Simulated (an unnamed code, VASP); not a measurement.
# HfPb in two plane-wave programs

Wanted: the spread between two codes on one cell, functional and k mesh. The cell is generated by rule, not measured, and may not be a known phase. The cell is taken from a series of runs on this material, whose earlier steps may have relaxed, scaled, displaced or heated it; both programs get it as it stands.

Program: the unnamed code. Level of theory: plane waves, with VASP 6.6.1 beside it; LDA. Results are calculated unless marked as measured.

The structure was built from a prototype and need not be the compound's stable phase.

### Step 1. The starting structure

It takes space group Pm-3m (No. 221, cubic). The conventional cell has a = 3.700 Å, b = 3.700 Å, c = 3.700 Å, α = 90.00°, β = 90.00°, γ = 90.00°. Nearest to Hf lie 8 Pb at 3.20 Å. Nearest to Pb lie 8 Hf at 3.20 Å. Farther neighbours are not listed.

### Step 2. VASP: single point, LDA

With cell and atoms fixed, the geometry can't cause a difference; cores, projectors, grids and the points listed under the comparison can.

Lines of VASP's logs that name or quote its potential files are left out.

The input, INCAR:

```
SYSTEM = HfPb
PREC = Accurate
ENCUT = 520
EDIFF = 1E-6
ISMEAR = 0
SIGMA = 0.1
LREAL = .False.
LASPH = .True.
NELM = 80
ALGO = Normal
ISIF = 2
LWAVE = .False.
LCHARG = .False.
NBANDS = 19
```

The input, POSCAR:

```
HfPb
1.0
    3.6995616700      0.0000000000      0.0000000000
    0.0000000000      3.6995616700      0.0000000000
    0.0000000000      0.0000000000      3.6995616700
Hf Pb
1 1
Direct
    0.0000000000      0.0000000000      0.0000000000
    0.5000000000      0.5000000000      0.5000000000
```

The input, KPOINTS:

```
Automatic mesh
0
Gamma
  6 6 6
  0 0 0
```

PAW data sets: Hf_pv and Pb_d (LDA family, release 64).

Started as:

```bash
$ mpirun -np 1 vasp_std > vasp.out
```

Numbers of over 12 decimals in the logs are rounded to 6 here.

Log:

```text
[banner, memory and clock lines left out]
POSCAR found type information on POSCAR HfPb
 POSCAR found :  2 types and       2 ions
 LDA part: xc-table for (Slater(with rela. corr.)+CA(PZ))
 , standard interpolation
 POSCAR, INCAR and KPOINTS ok, starting setup
 FFT: planning ... GRIDC
 FFT: planning ... GRID_SOFT
 FFT: planning ... GRID
 WAVECAR not read
 entering main loop
N       E                     dE             d eps       ncg     rms          rms(c)
DAV:   1     0.171760694222E+03    0.17176E+03   -0.12539E+04   768   0.138E+03
DAV:   2    -0.497634878119E+01   -0.17674E+03   -0.17199E+03   775   0.355E+02
DAV:   3    -0.149900388276E+02   -0.10014E+02   -0.98355E+01  1006   0.843E+01
DAV:   4    -0.152313745340E+02   -0.24134E+00   -0.23902E+00   969   0.131E+01
DAV:   5    -0.152382381735E+02   -0.68636E-02   -0.68629E-02   933   0.238E+00    0.299E+01
DAV:   6    -0.145617428442E+02    0.67650E+00   -0.14184E+00   917   0.524E+00    0.181E+01
DAV:   7    -0.144865825795E+02    0.75160E-01   -0.39894E-01   934   0.577E+00    0.402E+00
DAV:   8    -0.144802633254E+02    0.63193E-02   -0.18751E-02   979   0.906E-01    0.366E-01
DAV:   9    -0.144792804331E+02    0.98289E-03   -0.50512E-03  1013   0.834E-01    0.699E-02
DAV:  10    -0.144792816512E+02   -0.12182E-05   -0.86074E-05  1133   0.769E-02    0.275E-02
DAV:  11    -0.144792814348E+02    0.21646E-06   -0.50025E-06   860   0.270E-02
   1 F= -.14479281E+02 E0= -.14472319E+02  d E =-.139245E-01
```

Parts of OUTCAR (step 2):

```text
 ion  position               nearest neighbor table
   1  0.000  0.000  0.000-   2 3.20   2 3.20   2 3.20   2 3.20   2 3.20   2 3.20   2 3.20   2 3.20

   2  0.500  0.500  0.500-   1 3.20   1 3.20   1 3.20   1 3.20   1 3.20   1 3.20   1 3.20   1 3.20

----------------------------------------------------------------------------------------

  volume of cell :      50.6350

  direct lattice vectors                    reciprocal lattice vectors
     3.699561670  0.000000000  0.000000000     0.270302292  0.000000000  0.000000000
     0.000000000  3.699561670  0.000000000     0.000000000  0.270302292  0.000000000
     0.000000000  0.000000000  3.699561670     0.000000000  0.000000000  0.270302292

 Following reciprocal coordinates:
            Coordinates               Weight
  0.000000  0.000000  0.000000      1.000000
  0.166667  0.000000  0.000000      6.000000
  0.333333  0.000000  0.000000      6.000000
  0.500000  0.000000  0.000000      3.000000
  0.166667  0.166667  0.000000     12.000000
  0.333333  0.166667  0.000000     24.000000
  0.500000  0.166667  0.000000     12.000000
  0.333333  0.333333  0.000000     12.000000
  0.500000  0.333333  0.000000     12.000000
  0.500000  0.500000  0.000000      3.000000
  0.166667  0.166667  0.166667      8.000000
  0.333333  0.166667  0.166667     24.000000
  0.500000  0.166667  0.166667     12.000000
  0.333333  0.333333  0.166667     24.000000
  0.500000  0.333333  0.166667     24.000000
  0.500000  0.500000  0.166667      6.000000
  0.333333  0.333333  0.333333      8.000000
  0.500000  0.333333  0.333333     12.000000
  0.500000  0.500000  0.333333      6.000000
  0.500000  0.500000  0.500000      1.000000
   k-points           NKPTS =     20   k-points in BZ     NKDIM =     20   number of bands    NBANDS=     19
   number of dos      NEDOS =    301   number of ions     NIONS =      2
   total plane-waves  NPLWV =  21952
   dimension x,y,z NGX =    28 NGY =   28 NGZ =   28
   dimension x,y,z NGXF=    56 NGYF=   56 NGZF=   56
   ions per type =               1   1
[...]
3     -24.6089      2.00000
      4     -10.1850      2.00000
      5     -10.1011      2.00000
      6     -10.1011      2.00000
      7     -10.0914      2.00000
      8      -9.9079      2.00000
      9      -1.7958      2.00000
     10       3.8362      2.00000
     11       3.8362      2.00000
     12       5.0435      2.00000
     13       7.9200      0.00000
     14       7.9200      0.00000
     15       9.3368      0.00000
     16      10.1960      0.00000
     17      10.3629      0.00000
     18      10.9958      0.00000
     19      14.8793      0.00000

 k-point    11 :       0.1667    0.1667    0.1667
  band No.  band energies     occupation
      1     -24.6453      2.00000
      2     -24.6425      2.00000
      3     -24.6425      2.00000
      4     -10.1116      2.00000
      5     -10.1116      2.00000
      6     -10.0682      2.00000
      7     -10.0682      2.00000
      8     -10.0657      2.00000
      9      -3.5041      2.00000
     10       4.8445      2.00000
     11       5.1325      2.00000
     12       5.1325      2.00000
     13       7.4786      0.00000
     14       7.4786      0.00000
     15       9.3081      0.00000
     16      10.4102      0.00000
     17      10.4102      0.00000
     18      14.7380      0.00000
     19      16.3241      0.00000

 k-point    12 :       0.3333    0.1667    0.1667
  band No.  band energies     occupation
      1     -24.6882      2.00000
      2     -24.6394      2.00000
      3     -24.6391      2.00000
      4     -10.1061      2.00000
      5     -10.1031      2.00000
      6     -10.0885      2.00000
      7     -10.0661      2.00000
      8     -10.0257      2.00000
      9      -2.7518      2.00000
     10       2.8509      2.00000
     11       5.2160      2.00000
     12       5.9738      2.00000
     13       6.6766      0.02548
     14       8.0142      0.00000
     15       9.1967      0.00000
     16      10.3011      0.00000
     17      12.0648      0.00000
     18      13.0017      0.00000
     19      15.1197      0.00000

 k-point    13 :       0.5000    0.1667    0.1667
  band No.  band energies     occupation
      1     -24.7104      2.00000
      2     -24.6374      2.00000
      3     -24.6370      2.00000
      4     -10.1210      2.00000
      5     -10.1033      2.00000
      6     -10.0986      2.00000
      7     -10.0656      2.00000
      8      -9.9828      2.00000
      9      -2.1885      2.00000
     10       1.7579      2.00000
     11       5.2279      2.00000
     12       6.4445      1.70600
     13       6.6467      0.07032
     14       8.0735      0.00000
     15       9.6802      0.00000
     16      10.0525      0.00000
     17      11.9742      0.00000
     18      13.0169      0.00000
     19      14.6187      0.00000

------------------------ aborting loop because EDIFF is reached ----------------------------------------

  FORCE on cell =-STRESS in cart. coord.  units (eV):
  Direction    XX          YY          ZZ          XY          YZ          ZX
  --------------------------------------------------------------------------------------
  augment   139.72794   139.72794   139.72794    -0.00000     0.00000    -0.00000
  -------------------------------------------------------------------------------------
  Total       -3.4658629     -3.4658629     -3.4658629      0.0000000      0.0000000      0.0000000
  in kB     -109.6657825   -109.6657825   -109.6657825      0.0000000      0.0000000      0.0000000
  external PRESSURE =    -109.6657825 kB  Pullay stress =       0.0000000 kB

 VOLUME and BASIS-vectors are now :
 -----------------------------------------------------------------------------
  energy-cutoff  :      520.00
  volume of cell :       50.63
      direct lattice vectors                 reciprocal lattice vectors
     3.699561670  0.000000000  0.000000000     0.270302292  0.000000000  0.000000000
     0.000000000  3.699561670  0.000000000     0.000000000  0.270302292  0.000000000
     0.000000000  0.000000000  3.699561670     0.000000000  0.000000000  0.270302292

 POSITION                                       TOTAL-FORCE (eV/Angst)
 -----------------------------------------------------------------------------------
      0.00000      0.00000      0.00000         0.000000      0.000000      0.000000
      1.84978      1.84978      1.84978         0.000000      0.000000      0.000000
 -----------------------------------------------------------------------------------
    total drift:                                0.000000      0.000000      0.000000

  FREE ENERGIE OF THE ION-ELECTRON SYSTEM (eV)
  ---------------------------------------------------
  free  energy   TOTEN  =       -14.4792814348 eV

  energy  without entropy=      -14.4653569037  energy(sigma->0) =      -14.47231917

[... 7 further parts left out ...]
```

Harder data sets than Hf_pv exist (the GW ones), and pressures, volumes and forces can shift noticeably with them.

### Step 3. The unnamed code: single point, LDA

The unnamed code runs on its default PAW (the set named soft_2) files.

The same cell, functional (in two slightly different forms), mesh and smearing now go to the unnamed code, which takes its cutoff from its data sets.

The input, input.yaml:

```yaml
crystal:
  lattice:
    - [3.69956167, 0.0, 0.0]
    - [0.0, 3.69956167, 0.0]
    - [0.0, 0.0, 3.69956167]
  atoms:
    - { symbol: Hf, position: [0.0, 0.0, 0.0] }
    - { symbol: Pb, position: [0.5, 0.5, 0.5] }
kpoints:
  mp_grid: { grid: [6, 6, 6] }
hamiltonian:
  xc: lda
scf:
  occupations: { method: gaussian, width: 0.1 }
output:
  forces: true
  stress: true
  eigenvalues: true
```

Started as:

```bash
$ dft run input.yaml --threads 4 --pin off --max-ram 8192MiB --backend cpu --events-out ev --progress --plain --runs-dir out
```

Log:

```text
Engine: dft, x86_64-unknown-linux-gnu
Pseudopotentials: kind: paw
Pseudopotential: Hf, paw, valence charge 26, recommended cutoff 420 eV (normal), Hf.paw
Pseudopotential: Pb, paw, valence charge 14, recommended cutoff 420 eV (normal), Pb.paw
Functional definition: SPW92
  exchange = slater_x
  correlation = pw_c
Crystal: 2 atoms, lattice volume = 50.635 Å³
Basis set: ecut = 420 eV, 1021 PW (Γ)
Bands: 24, of which v1, the nominal top of the filled ones, is band 20 counted from 1 (19 counted from 0)
Symmetry: 48 space group operations
Space group: Pm-3m (ITA 221), of the structure as read, at distance tolerance 3.7e-5 Å
k-points: 20 of 216
Non-local potential: Hf, projectors of the file, l = 0: 3, l = 1: 2, l = 2: 2, l = 3: 3
Non-local potential: Pb, projectors of the file, l = 0: 2, l = 1: 2, l = 2: 2, l = 3: 2
PAW form: soft (Blöchl's): semilocal exchange-correlation on the pseudo side does not see the compensation charge
PAW frozen core: Hf, regenerated for the run's functional, and the local potential with it (the file was generated under x = pbe(κ = 0.804, μ = 0.219515), c = pbe(β = 0.066725))
PAW frozen core: Pb, regenerated for the run's functional, and the local potential with it (the file was generated under x = pbe(κ = 0.804, μ = 0.219515), c = pbe(β = 0.066725))
PAW one-centre angular grid: Hf, 590 points (default); XC on 64 Gauss nodes
PAW one-centre angular grid: Pb, 590 points (default); XC on 64 Gauss nodes
Initial density: superposition of atomic densities (neutral atoms: chi_scale 0, normalization atom), corrected by the library's trained network
Initial wavefunctions: pseudopotential atomic-orbital guess
Functional: x = slater, c = lda
SCF iter   1: F=—  HF=-27078.724123 eV  |F-HF|=—  |Δ(HF+E_count)|=         —  Δρ=6.41e-3  dr2=1.48e-2  ethr=1.77e-3  ⟨swp⟩=4.7  Hψ=1780  notcnv=0
preconditioner: auto → Resta (q_TF=auto, 2.623 Å⁻¹)  ε∞=4.7  [insulator: Δε(μ)=0.150 eV  Ē_g=16.819 eV  σ=0.100 eV  W_gap=0.53  n_scr=18 (ndim 8)  ℏωp=32.2 eV  f_vac=0.000  D(μ)=2.59/eV (n_scr^D=26)  ε∞_Penn≈4.7]
SCF iter   2: F=—  HF=-27078.722415 eV  |F-HF|=—  |Δ(HF+E_count)|=   1.71e-3  Δρ=3.30e-3  dr2=3.28e-3  ethr=3.69e-5  ⟨swp⟩=2.3  Hψ=877  notcnv=0
SCF iter   3: F=—  HF=-27078.721995 eV  |F-HF|=—  |Δ(HF+E_count)|=   4.20e-4  Δρ=6.99e-4  dr2=1.90e-4  ethr=8.21e-6  ⟨swp⟩=2.6  Hψ=922  notcnv=0
SCF iter   4: F=—  HF=-27078.721762 eV  |F-HF|=—  |Δ(HF+E_count)|=   2.33e-4  Δρ=3.11e-4  dr2=3.45e-5  ethr=4.75e-7  ⟨swp⟩=2.0  Hψ=879  notcnv=0
SCF iter   5: F=—  HF=-27078.721758 eV  |F-HF|=—  |Δ(HF+E_count)|=   3.66e-6  Δρ=4.65e-5  dr2=1.24e-6  ethr=8.64e-8  ⟨swp⟩=2.6  Hψ=740  notcnv=0
SCF iter   6: F=-27078.721758 eV  HF=-27078.721758 eV  |F-HF|=7.24e-9  |Δ(HF+E_count)|=   8.30e-8  Δρ=1.01e-5  dr2=3.55e-8  ethr=2.50e-10  ⟨swp⟩=4.5  Hψ=2232  notcnv=0
SCF 1 converged in 6 iterations: F = -27078.721758 eV  dr2 = 3.55e-8
  greatest PAW one-centre occupation: 0.998 electrons in one spin orbital (limit 2), on the Hf atom at site 0 (counted from 0), in its partial waves of l = 3
SCF converged after 6 iterations
Free energy (F): -27078.721758 eV
Harris-Foulkes:  -27078.721758 eV  (|F-HF|=7.24e-9)
Internal energy: -27078.707779 eV  (E = F + TS)
E sigma→0 (E₀):  -27078.714769 eV
Entropy (-TS):   -0.013979 eV (-6.990 meV/atom)
Fermi energy:    15.193114 eV
--- Per-component energies (eV) ---
  E_band       = -77.906950
  E_kinetic    = 712.692275
  E_local      = -6727.196112  (includes V_loc(G=0)·N_el)
  E_nonlocal   = -880.308668
  E_hartree    = 3068.625325
  E_xc         = -514.263474
  E_vxc        = -397.276764  (∫ρ·V_xc dr)
  E_paw        = -16789.506275  (= ΣΔE_a)
  E_vpaw       = 1076.932148  (= ΣTr[D̂ρ^β])
  E_aug_tail   = 0.000049  (compensation charges beyond the density's cutoff)
  E_ewald      = -5951.130428
  E_core_change = 2.379529  (= ΣΔE_core)
  E_smearing   = -0.013979  (= −TS)
  E_closure    = -0.000000  (closes the sum)
  Σ components = -27078.721758   (vs F -27078.721758, Δ=0.00e0)
--- Forces (eV/Å), atoms counted from 1 ---
  atom   1  Hf     0.00000000     0.00000000     0.00000000
  atom   2  Pb     0.00000000     0.00000000     0.00000000
  max |Σ_I F_I| component: 6.64e-30 eV/Å
--- Stress (GPa, compression-positive) ---
      -10.863419       0.000000       0.000000
        0.000000     -10.863419      -0.000000
        0.000000       0.000000     -10.863419
  P = ⅓ Tr σ = -10.8634 GPa (-108.634 kbar)
--- Band table (eV; the first three rows and the last of 20) ---
  k-point 0: bands = [... 16 lower, 4.2126, 14.3739, 14.3739, 17.0243, 17.0243, 17.0243, 17.7115, 17.7115]
  k-point 1: bands = [... 16 lower, 4.5405, 13.3222, 14.4372, 16.0146, 16.0146, 16.0269, 17.6986, 19.0500]
  k-point 2: bands = [... 16 lower, 5.4242, 10.8913, 14.5736, 15.1656, 15.1656, 17.2405, 17.6729, 20.9653]
  k-point 19: bands = [... 16 lower, 8.5449, 11.8032, 11.8032, 11.8032, 18.2328, 18.2328, 18.2328, 18.9878]
```

Elapsed: 0.61 s, on 4 threads of AMD EPYC 7R32 (Zen 2), shared host; peak memory 0.38 GiB.

The run ends at a pressure of -10.86 GPa.

### Step 4. Side by side

Known differences besides the potentials themselves: the two LDA forms differ slightly; the data sets hold 40 valence electrons in the unnamed code (on its default PAW (the set named soft_2) files) and 24 in VASP; the cutoff is 420 eV in the unnamed code and 520 eV in VASP; VASP's log shows a relativistic correction to its local exchange, the unnamed code's none. Total energies have different zeros and are not compared.

Both answers:

```csv
quantity,unnamed code,VASP,difference
pressure (GPa),-10.86,-10.97,+0.10
```

### Step 5. Summary of results

| Property | Result |
| --- | --- |
| difference in pressure (single point, LDA) | 0.10 GPa |

What this shows: The difference in pressure is 0.10 GPa (single point, LDA), within the 1 GPa picked in this series as the mark of a large difference. The data sets hold unlike numbers of valence electrons (40 in the unnamed code and 24 in VASP), so part of the differences may come from the potentials. Such differences can come from data sets, numerical settings and the points named under the comparisons, not from the functional's error against experiment.

[Lines on the potential files, build, host, timing and source positions are cut from VASP's logs without a mark.]

[Logs are printed without paths, hosts, clocks, repeated set-up lines and the standing remarks that a program may print on its own settings, such as how far it seeks lower states.]

[Hosts, paths, dates, database ids (printed as entryN), source tags and the programs' standing remarks are cut or masked in the printed files.]

[VASP runs that did not converge can be left out without a line of their own.]
